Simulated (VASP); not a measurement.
Consider the following.

```
CELL_PARAMETERS angstrom
      0.00000     1.78672     1.78672
      1.78672     0.00000     1.78672
      1.78672     1.78672     0.00000
ATOMIC_POSITIONS crystal
  C  0.99300 0.99300 0.00700
  C  0.25000 0.25000 0.25000
```

Computed with PBE GGA, VASP's PBE PAW potentials (set 64) (plane waves; VASP). Run with 600 eV cut-off, 12×12×12 Γ-centred mesh, Gaussian smearing of 0.050 eV, potentials C.

### Question
Estimate the energy per atom (σ→0), largest force.

### Answer

```yaml
energy per atom (σ→0): -9.090 eV/atom
largest_force: 0.01789 Ha/bohr
```

Only differences to runs with the same potentials and settings are physical.

The compound is C in the diamond structure. This cell was strained or had an atom moved on purpose.
